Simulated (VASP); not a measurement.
OSZICAR of a VASP run on TlBr (CsCl type):

**OSZICAR**
```
       N       E                     dE             d eps       ncg     rms          rms(c)
DAV:   1     0.993432027938E+02    0.99343E+02   -0.10575E+04  1680   0.129E+03
DAV:   2    -0.544218291118E+00   -0.99887E+02   -0.97790E+02  1976   0.268E+02
DAV:   3    -0.333079551979E+01   -0.27866E+01   -0.27403E+01  1778   0.405E+01
DAV:   4    -0.334267854750E+01   -0.11883E-01   -0.11883E-01  1844   0.314E+00
DAV:   5    -0.334276760971E+01   -0.89062E-04   -0.89062E-04  1766   0.262E-01    0.117E+01
DAV:   6    -0.324587388012E+01    0.96894E-01   -0.16509E-01  1628   0.349E+00    0.710E+00
DAV:   7    -0.323761512912E+01    0.82588E-02   -0.10339E-01  1724   0.233E+00    0.107E+00
DAV:   8    -0.323520628598E+01    0.24088E-02   -0.17188E-02  1634   0.121E+00    0.147E-01
DAV:   9    -0.323527329522E+01   -0.67009E-04   -0.10510E-03  1700   0.269E-01    0.733E-02
DAV:  10    -0.323527754647E+01   -0.42512E-05   -0.10421E-04  1798   0.103E-01    0.123E-02
DAV:  11    -0.323527629513E+01    0.12513E-05   -0.19976E-05  1652   0.448E-02    0.594E-03
DAV:  12    -0.323527624435E+01    0.50779E-07   -0.18122E-06  1424   0.135E-02
   1 F= 0.74658721E+01 E0= 0.74659918E+01  d E =0.746587E+01
```

Which electronic solver shows in the log?

It is blocked Davidson (ALGO = Normal, or the opening steps of other solvers). The INCAR had ALGO = Normal.

Can the final energy be trusted as converged?

The calculation finished and met its thresholds. It stopped with EDIFF = 1E-6, NELM = 100, NSW = 40 and EDIFFG = -0.02 after 1 ionic step (PBE GGA, plane waves, VASP's PBE PAW potentials (set 64)).

The compound is TlBr in the CsCl type structure. This run relaxes it under an external pressure of 45 GPa, so F in the last line is an enthalpy, with the pressure–volume term added to the energy of the electronic steps above it.
